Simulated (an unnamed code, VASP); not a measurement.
# MgSc (Mg-Sc stack, (100) layers) in two plane-wave programs, part 2 of 2

Wanted: the spread between two codes on one cell, functional and k mesh. The cell is taken from a series of runs on this material, whose earlier steps may have relaxed, scaled, displaced or heated it; both programs get it as it stands.

VASP 6.6.1 and the unnamed code.

So far: The starting structure; the unnamed code: zone-centre phonons, PBEsol.

## 3. VASP: zone-centre phonons, PBEsol

Level of this step: PBEsol; plane waves and PAW (Mg, Sc_sv) (VASP).

The same cell, functional, mesh and smearing now go to VASP, with its own data sets.

Lines of VASP's logs that name or quote its potential files are left out.

INCAR

```
SYSTEM = MgSc
PREC = Accurate
ENCUT = 600
EDIFF = 1E-08
NELM = 120
ISMEAR = 1
SIGMA = 0.2
LREAL = .FALSE.
ALGO = Normal
GGA = PS
NBANDS = 12
LASPH = .TRUE.
LORBIT = 11
LWAVE = .FALSE.
LCHARG = .FALSE.
ISIF = 2
IBRION = 8
GGA_COMPAT = .FALSE.
NELMDL = -8
KPAR = 2
```

POSCAR

```
MgSc
1.0
    3.0907896457      0.0000000000      0.0000000000
    0.0000000000      3.0907896457      0.0000000000
    0.0000000000      0.0000000000     28.4434864415
Mg Sc
1 1
Direct
    0.0000000000      0.0000000000      0.1961753049
    0.5000000000      0.5000000000      0.2721828912
```

KPOINTS

```
Automatic mesh
0
Gamma
6 6 1
0 0 0
```

PAW data sets: Mg and Sc_sv (PBE family, release 64).

Launch:

```
$ mpirun -np 2 vasp_std
```

Numbers of over 12 decimals in the logs are rounded to 6 here.

The program printed:

```text
[banner, memory and clock lines left out]
running    2 mpi-ranks, on    1 nodes
 distrk:  each k-point on    1 cores,    2 groups
 distr:  one band on    1 cores,    1 groups

 POSCAR found type information on POSCAR MgSc
 POSCAR found :  2 types and       2 ions
|                                                                             |
|               ----> ADVICE to this user running VASP <----                  |
|                                                                             |
|     You enforced a specific xc type in the INCAR file but a different       |
|     [... a line on the potential file left out ...]
|     I HOPE YOU KNOW WHAT YOU ARE DOING!                                     |
|                                                                             |

 LDA part: xc-table for (Slater+PW92), standard interpolation
 POSCAR, INCAR and KPOINTS ok, starting setup
 FFT: planning ... GRIDC
 FFT: planning ... GRID_SOFT
 FFT: planning ... GRID
 WAVECAR not read
 entering main loop
       N       E                     dE             d eps       ncg     rms          rms(c)
DAV:   1     0.103083344887E+03    0.10308E+03   -0.57419E+03   352   0.773E+02
DAV:   2    -0.512180779644E+01   -0.10821E+03   -0.10536E+03   276   0.259E+02
DAV:   3    -0.817094571499E+01   -0.30491E+01   -0.27946E+01   384   0.500E+01
DAV:   4    -0.832749602826E+01   -0.15655E+00   -0.15251E+00   376   0.992E+00
DAV:   5    -0.833057973708E+01   -0.30837E-02   -0.30735E-02   360   0.108E+00
DAV:   6    -0.833065206538E+01   -0.72328E-04   -0.72272E-04   364   0.200E-01
DAV:   7    -0.833065304003E+01   -0.97465E-06   -0.97140E-06   348   0.178E-02
DAV:   8    -0.833065308228E+01   -0.42252E-07   -0.42056E-07   368   0.349E-03    0.565E+00
DAV:   9    -0.723518356126E+01    0.10955E+01   -0.36407E+00   388   0.201E+01    0.176E+00
DAV:  10    -0.703174798527E+01    0.20344E+00   -0.97762E-01   368   0.675E+00    0.131E+00
DAV:  11    -0.693199834079E+01    0.99750E-01   -0.38185E-01   400   0.493E+00    0.519E-01
DAV:  12    -0.692246347026E+01    0.95349E-02   -0.26184E-02   312   0.146E+00    0.195E-01
DAV:  13    -0.692020633498E+01    0.22571E-02   -0.62703E-03   324   0.447E-01    0.806E-02
DAV:  14    -0.692101919885E+01   -0.81286E-03   -0.64413E-04   340   0.237E-01    0.515E-02
[...]
DAV:  23    -0.692417916233E+01   -0.12264E-04   -0.64597E-07   292   0.192E-03    0.480E-04
DAV:  24    -0.692418278534E+01   -0.36230E-05   -0.17178E-07   332   0.172E-03    0.210E-04
DAV:  25    -0.692418507057E+01   -0.22852E-05   -0.13125E-07   272   0.809E-04    0.818E-05
DAV:  26    -0.692418567055E+01   -0.59998E-06   -0.31099E-08   260   0.669E-04    0.982E-05
DAV:  27    -0.692418577477E+01   -0.10422E-06   -0.33883E-09   220   0.401E-04    0.307E-05
DAV:  28    -0.692418581833E+01   -0.43563E-07   -0.44632E-10   208   0.126E-04    0.102E-05
DAV:  29    -0.692418584697E+01   -0.28638E-07   -0.36702E-10   204   0.105E-04    0.152E-05
DAV:  30    -0.692418585380E+01   -0.68258E-08    0.51770E-10   184   0.660E-05
   1 F= -.69241859E+01 E0= -.69180447E+01  d E =-.184234E-01
 Linear response reoptimize wavefunctions to high precision
DAV:   1    -0.692418585473E+01   -0.93178E-09    0.65800E-10   220   0.375E-05
DAV:   2    -0.692418585469E+01    0.37744E-10    0.70477E-10   168   0.181E-05
 Linear response DOF=           4
 Linear response progress:
  Degree of freedom:   1/  4
       N       E                     dE             d eps       ncg     rms          rms(c)
RMM:   1    -0.156992004013E-02   -0.15699E-02   -0.11731E-03   709   0.445E-01
RMM:   2    -0.159652103738E-02   -0.26601E-04   -0.52435E-05   531   0.535E-02    0.229E-02
RMM:   3    -0.158663025016E-02    0.98908E-05   -0.14177E-05   658   0.227E-02    0.145E-02
RMM:   4    -0.159022620054E-02   -0.35960E-05   -0.39364E-06   666   0.196E-02    0.200E-03
RMM:   5    -0.159023028735E-02   -0.40868E-08   -0.30155E-07   675   0.530E-03    0.659E-04
RMM:   6    -0.159034044492E-02   -0.11016E-06   -0.62278E-08   685   0.178E-03    0.282E-04
RMM:   7    -0.159033531503E-02    0.51299E-08   -0.76981E-09   650   0.706E-04    0.164E-04
 first order change of Fermi-energy  -0.23334E-02
 force on displaced ion       1 direction 1 :  -1.704   0.000  -0.000
 Linear response progress:
  Degree of freedom:   2/  4
       N       E                     dE             d eps       ncg     rms          rms(c)
RMM:   1    -0.618038977136E-02   -0.61804E-02    0.26491E-03   363   0.973E-01
RMM:   2    -0.639487572779E-02   -0.21449E-03   -0.70762E-04   344   0.153E-01    0.738E-02
RMM:   3    -0.638395975296E-02    0.10916E-04   -0.40336E-04   354   0.187E-01    0.563E-02
RMM:   4    -0.634980205804E-02    0.34158E-04   -0.91915E-05   279   0.124E-01    0.174E-02
RMM:   5    -0.634542937272E-02    0.43727E-05   -0.42666E-05   382   0.410E-02    0.111E-02
RMM:   6    -0.635412383877E-02   -0.86945E-05   -0.74349E-06   366   0.246E-02    0.379E-03
RMM:   7    -0.634765886911E-02    0.64650E-05   -0.29279E-06   348   0.141E-02    0.141E-03
RMM:   8    -0.634601413107E-02    0.16447E-05   -0.85226E-07   407   0.562E-03    0.430E-04
RMM:   9    -0.634647052002E-02   -0.45639E-06   -0.15693E-07   443   0.171E-03    0.371E-04
RMM:  10    -0.634561817686E-02    0.85234E-06   -0.69348E-08   367   0.114E-03    0.142E-04
RMM:  11    -0.634592913250E-02   -0.31096E-06   -0.35513E-08   429   0.512E-04    0.100E-04
RMM:  12    -0.634570746012E-02    0.22167E-06   -0.34709E-08   423   0.303E-04    0.510E-05
RMM:  13    -0.634549221297E-02    0.21525E-06   -0.10965E-08   424   0.174E-04    0.251E-05
RMM:  14    -0.634544002961E-02    0.52183E-07   -0.85620E-09   447   0.134E-04    0.146E-05
RMM:  15    -0.634546885748E-02   -0.28828E-07   -0.32152E-09   437   0.635E-05    0.771E-06
RMM:  16    -0.634548954849E-02   -0.20691E-07   -0.13794E-09   438   0.363E-05    0.444E-06
RMM:  17    -0.634549074007E-02   -0.11916E-08   -0.14176E-09   454   0.340E-05    0.241E-06
 first order change of Fermi-energy   0.42825E+00
 force on displaced ion       1 direction 3 :   0.000   0.000  -2.494
 Linear response progress:
  Degree of freedom:   3/  4
       N       E                     dE             d eps       ncg     rms          rms(c)
RMM:   1    -0.727734373457E+00   -0.72773E+00   -0.66118E+01   394   0.224E+02
RMM:   2    -0.724716748053E+00    0.30176E-02   -0.15528E-01   514   0.500E+00    0.139E-01
RMM:   3    -0.725036806441E+00   -0.32006E-03   -0.20891E-02   674   0.135E+00    0.401E-02
RMM:   4    -0.724274234591E+00    0.76257E-03   -0.15394E-03   705   0.388E-01    0.256E-02
RMM:   5    -0.724051014556E+00    0.22322E-03   -0.32030E-04   752   0.135E-01    0.955E-03
RMM:   6    -0.724092907782E+00   -0.41893E-04   -0.15595E-05   694   0.418E-02    0.313E-03
RMM:   7    -0.724139751768E+00   -0.46844E-04   -0.45320E-06   706   0.189E-02    0.189E-03
RMM:   8    -0.724181162802E+00   -0.41411E-04   -0.64455E-07   692   0.919E-03    0.755E-04
RMM:   9    -0.724214899659E+00   -0.33737E-04   -0.24263E-07   794   0.349E-03    0.228E-04
RMM:  10    -0.724211152932E+00    0.37467E-05   -0.63311E-08   744   0.126E-03    0.572E-05
RMM:  11    -0.724212982538E+00   -0.18296E-05   -0.32552E-08   730   0.668E-04    0.187E-05
RMM:  12    -0.724213030705E+00   -0.48167E-07   -0.18377E-08   803   0.340E-04    0.111E-05
RMM:  13    -0.724212734172E+00    0.29653E-06   -0.12148E-08   740   0.197E-04    0.435E-06
RMM:  14    -0.724212826343E+00   -0.92171E-07   -0.94354E-09   778   0.127E-04    0.150E-06
RMM:  15    -0.724212827914E+00   -0.15708E-08   -0.83205E-09   779   0.970E-05    0.108E-06
 first order change of Fermi-energy   0.69596E-03
 force on displaced ion       2 direction 1 :  -1.701   0.000   0.000
 Linear response progress:
  Degree of freedom:   4/  4
       N       E                     dE             d eps       ncg     rms          rms(c)
RMM:   1    -0.873332064213E+00   -0.87333E+00   -0.67053E+01   249   0.224E+02
RMM:   2    -0.866960098019E+00    0.63720E-02   -0.15330E-01   314   0.520E+00    0.152E-01
RMM:   3    -0.870590218256E+00   -0.36301E-02   -0.22082E-02   380   0.154E+00    0.492E-02
RMM:   4    -0.869930367347E+00    0.65985E-03   -0.20707E-03   398   0.538E-01    0.387E-02
RMM:   5    -0.869936887720E+00   -0.65204E-05   -0.69968E-04   357   0.224E-01    0.309E-02
RMM:   6    -0.870004870170E+00   -0.67982E-04   -0.74290E-05   421   0.601E-02    0.188E-02
RMM:   7    -0.870139668841E+00   -0.13480E-03   -0.23708E-05   409   0.366E-02    0.360E-03
RMM:   8    -0.870118770183E+00    0.20899E-04   -0.53418E-06   415   0.146E-02    0.214E-03
RMM:   9    -0.870086822420E+00    0.31948E-04   -0.16681E-06   382   0.924E-03    0.993E-04
RMM:  10    -0.870088389872E+00   -0.15675E-05   -0.80266E-07   423   0.484E-03    0.367E-04
RMM:  11    -0.870094635305E+00   -0.62454E-05   -0.33778E-07   429   0.244E-03    0.236E-04
RMM:  12    -0.870092319532E+00    0.23158E-05   -0.20685E-07   412   0.150E-03    0.232E-04
RMM:  13    -0.870097549044E+00   -0.52295E-05   -0.17967E-07   416   0.121E-03    0.109E-04
RMM:  14    -0.870096949887E+00    0.59916E-06   -0.82911E-08   423   0.796E-04    0.471E-05
RMM:  15    -0.870095956109E+00    0.99378E-06   -0.32341E-08   474   0.465E-04    0.321E-05
RMM:  16    -0.870095680967E+00    0.27514E-06   -0.20507E-08   469   0.284E-04    0.275E-05
RMM:  17    -0.870096221934E+00   -0.54097E-06   -0.15558E-08   470   0.198E-04    0.105E-05
RMM:  18    -0.870096280849E+00   -0.58916E-07   -0.11080E-08   422   0.186E-04    0.706E-06
RMM:  19    -0.870096206073E+00    0.74776E-07   -0.83710E-09   456   0.124E-04    0.323E-06
RMM:  20    -0.870096257875E+00   -0.51801E-07   -0.69054E-09   500   0.977E-05    0.233E-06
RMM:  21    -0.870096325759E+00   -0.67885E-07   -0.59200E-09   437   0.866E-05    0.359E-06
RMM:  22    -0.870096275747E+00    0.50012E-07   -0.61211E-09   444   0.806E-05    0.921E-07
RMM:  23    -0.870096252204E+00    0.23543E-07   -0.47201E-09   482   0.707E-05    0.728E-07
RMM:  24    -0.870096246590E+00    0.56142E-08   -0.53208E-09   424   0.667E-05    0.585E-07
 first order change of Fermi-energy  -0.42832E+00
 force on displaced ion       2 direction 3 :  -0.000   0.000  -2.490
 Linear response finished
```

OUTCAR, selected parts (step 3):

```text
ion  position               nearest neighbor table
   1  0.000  0.000  0.196-   2 3.07   2 3.07   2 3.07   2 3.07
   2  0.500  0.500  0.272-   1 3.07   1 3.07   1 3.07   1 3.07

  LATTYP: Found a simple tetragonal cell.
 ALAT       =     3.0907896457
 C/A-ratio  =     9.2026600649

 Subroutine GETGRP returns: Found  8 space group operations
 (whereof  8 operations were pure point group operations)

The static configuration has the point symmetry C_4v.

 Found     10 irreducible k-points:

   k-points           NKPTS =     10   k-points in BZ     NKDIM =     10   number of bands    NBANDS=     12

   dimension x,y,z NGX =    28 NGY =   28 NGZ =  240
   dimension x,y,z NGXF=    56 NGYF=   56 NGZF=  480

   ENCUT  =  600.0 eV  44.10 Ry    6.64 a.u.   6.17  6.17 56.81*2*pi/ulx,y,z

   NELECT =      13.0000    total number of electrons

 k-points in reciprocal lattice and weights: Automatic mesh
   0.00000000  0.00000000  0.00000000       0.028
   0.16666667  0.00000000  0.00000000       0.111
   0.33333333  0.00000000  0.00000000       0.111
   0.50000000  0.00000000  0.00000000       0.056
   0.16666667  0.16666667  0.00000000       0.111
   0.33333333  0.16666667  0.00000000       0.222
   0.50000000  0.16666667  0.00000000       0.111
   0.33333333  0.33333333  0.00000000       0.111
   0.50000000  0.33333333  0.00000000       0.111
   0.50000000  0.50000000  0.00000000       0.028

 average (electrostatic) potential at core
       1 -43.3174       2 -53.1704

  Total        0.0096680      0.0096680     -0.0458587      0.0000000      0.0000000      0.0000000
  in kB        0.0570067      0.0570067     -0.2704024      0.0000000      0.0000000      0.0000000
  external PRESSURE =      -0.0521297 kB  Pullay stress =       0.0000000 kB

  energy-cutoff  :      600.00
  volume of cell :      271.72
      direct lattice vectors                 reciprocal lattice vectors
     3.090789646  0.000000000  0.000000000     0.323541915  0.000000000  0.000000000
     0.000000000  3.090789646  0.000000000     0.000000000  0.323541915  0.000000000
     0.000000000  0.000000000 28.443486441     0.000000000  0.000000000  0.035157434

 POSITION                                       TOTAL-FORCE (eV/Angst)
 -----------------------------------------------------------------------------------
      0.00000      0.00000      5.57991         0.000000     -0.000000      0.019669
      1.54539      1.54539      7.74183        -0.000000      0.000000     -0.019669
 -----------------------------------------------------------------------------------
    total drift:                                0.000000      0.000000      0.000024

 Eigenvectors and eigenvalues of the dynamical matrix
 ----------------------------------------------------

   1 f  =    6.213649 THz    39.041507 2PiTHz  207.265017 cm-1    25.697575 meV
             X         Y         Z           dx          dy          dz
      0.000000  0.000000  5.579910     0.000000   -0.000000   -0.805890
      1.545395  1.545395  7.741830     0.000000    0.000000    0.592065

   2 f  =    5.136319 THz    32.272441 2PiTHz  171.329146 cm-1    21.242097 meV
             X         Y         Z           dx          dy          dz
      0.000000  0.000000  5.579910    -0.805960    0.000000    0.000000
      1.545395  1.545395  7.741830     0.591970    0.000000    0.000000

   3 f  =    5.136319 THz    32.272441 2PiTHz  171.329146 cm-1    21.242097 meV
             X         Y         Z           dx          dy          dz
      0.000000  0.000000  5.579910     0.000000    0.805960   -0.000000
      1.545395  1.545395  7.741830     0.000000   -0.591970    0.000000

   4 f/i=    0.002463 THz     0.015473 2PiTHz    0.082142 cm-1     0.010184 meV
             X         Y         Z           dx          dy          dz
      0.000000  0.000000  5.579910     0.000000   -0.000000    0.592065
      1.545395  1.545395  7.741830     0.000000   -0.000000    0.805890

   5 f/i=    0.002640 THz     0.016585 2PiTHz    0.088050 cm-1     0.010917 meV
             X         Y         Z           dx          dy          dz
      0.000000  0.000000  5.579910    -0.591970    0.000000    0.000000
      1.545395  1.545395  7.741830    -0.805960    0.000000    0.000000

   6 f/i=    0.002640 THz     0.016585 2PiTHz    0.088050 cm-1     0.010917 meV
             X         Y         Z           dx          dy          dz
      0.000000  0.000000  5.579910     0.000000   -0.591970   -0.000000
      1.545395  1.545395  7.741830     0.000000   -0.805960   -0.000000

 ELASTIC MODULI CONTR FROM IONIC RELAXATION (kBar)
 Direction    XX          YY          ZZ          XY          YZ          ZX
 --------------------------------------------------------------------------------
 XX         -29.8726    -29.8726    -45.4997      0.0000      0.0000     -0.0000
 YY         -29.8726    -29.8726    -45.4997      0.0000      0.0000     -0.0000
 ZZ         -45.4997    -45.4997    -69.3017      0.0000      0.0000     -0.0000
 XY           0.0000      0.0000      0.0000      0.0000      0.0000      0.0000
 YZ           0.0000      0.0000      0.0000      0.0000    -54.7946      0.0000
 ZX          -0.0000     -0.0000     -0.0000      0.0000      0.0000    -41.0063
 --------------------------------------------------------------------------------
```

This run has no spin polarisation. Its electron count is odd, so without a moment it is a metal by construction.

## 4. Side by side

Known differences besides the potentials themselves: the unnamed code cuts the interaction across the vacuum, VASP repeats the sheet without a dipole correction; VASP's run holds the zone centre alone; the data sets hold 21 valence electrons in the unnamed code (on its PAW soft_1 files) and 13 in VASP; the cutoff is 420 eV in the unnamed code and 600 eV in VASP; the unnamed code makes its cores anew for this functional, VASP keeps those of its PBE data sets. Total energies have different zeros and are not compared.

The two programs side by side:

| quantity | unnamed code | VASP | difference |
| --- | --- | --- | --- |
| optical mode 1 to 2 (cm⁻¹) | 171.6 | 171.3 | +0.14 % |
| optical mode 3 (cm⁻¹) | 206.7 | 207.3 | -0.26 % |

Modes are paired by rising frequency, not by their patterns, so a pair may set unlike modes beside each other; they are those without the splitting of longitudinal modes. Where the cell holds vacuum, a pressure given here is an average over it and none of the material.

## 5. Summary of results

| Quantity | Value |
| --- | --- |
| r.m.s. difference of the optical zone-centre modes, each program's sorted by frequency (zone-centre phonons, PBEsol) | 0.37 cm⁻¹ |

What this shows: The r.m.s. difference of the optical zone-centre modes, each program's sorted by frequency is 0.37 cm⁻¹ (zone-centre phonons, PBEsol). The data sets hold unlike numbers of valence electrons (21 in the unnamed code and 13 in VASP), so part of the differences may come from the potentials. Such differences can come from data sets, numerical settings and the points named under the comparisons, not from the functional's error against experiment.

[Lines on the potential files, build, host, timing and source positions are cut from VASP's logs without a mark.]

[Logs are printed without paths, hosts, clocks, repeated set-up lines and the standing remarks that a program may print on its own settings, such as how far it seeks lower states.]

[Hosts, paths, dates, database ids (printed as entryN), source tags and the programs' standing remarks are cut or masked in the printed files.]

[VASP runs that did not converge can be left out without a line of their own.]
